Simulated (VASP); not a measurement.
Data:

```yaml
crystal:
  lattice:
    - [3.73005, -1.90983, -0.00269]
    - [3.73005, 1.90983, -0.00269]
    - [2.75447, 0.00000, 3.15810]
  atoms:
    - { symbol: As, position: [0.22709, 0.22709, 0.22709] }
    - { symbol: As, position: [0.78167, 0.78167, 0.74918] }
```

Calculation: PBE GGA, VASP's PBE PAW potentials (set 64) (plane waves; VASP). Settings: 480 eV cut-off, 10×10×10 Γ-centred mesh, first-order Methfessel-Paxton smearing of 0.10 eV, potentials As.

Which forces act on the atoms, in eV/Å?

```json
[
 {"atom": "As1", "Fx": "-0.046", "Fy": "0.000", "Fz": "-0.337"},
 {"atom": "As2", "Fx": "0.046", "Fy": "0.000", "Fz": "0.337"}
]
```

Give the stress tensor in GPa (positive for a compressed cell).

```
 0.37   0.00  -1.65
 0.00  -0.78   0.00
-1.65   0.00  -0.64
```
The pressure is its mean diagonal, -0.35 GPa.

The compound is As in the a7 structure. This cell was strained or had an atom moved on purpose.
